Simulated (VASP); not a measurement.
Data:

```xyz
3
Lattice="4.0995 -0.0307 0.0000 -2.0764 3.5657 0.0000 0.0000 0.0000 4.2878" Properties=species:S:1:pos:R:3 pbc="T T T"
Ca     2.0414     1.1680     0.0000
Ga     0.0054     0.0001     2.1439
Si    -0.0236     2.3667     2.1439
```

Computed with PBEsol GGA, VASP's PBE PAW potentials (set 64) (plane waves; VASP). Numerical set-up: 480 eV cut-off, 8×8×8 Γ-centred mesh, first-order Methfessel-Paxton smearing of 0.10 eV, potentials Ca_sv Ga_d Si.

Predict the energy per atom (σ→0), band gap (on the k-mesh) with the smallest direct gap where there is one.

- band gap (on the k-mesh): none (metal, semimetal or under 0.01 eV)
- energy per atom (σ→0): -4.238 eV/atom

The structure comes from a computed database's CaGaSi entry (P-6m2); how it stands against other phases isn't given here. This cell was strained or had an atom moved on purpose. Symmetry was kept, so distortions that lower it aren't found. The electron count is odd and the run is not spin-polarised, which forces a metal.
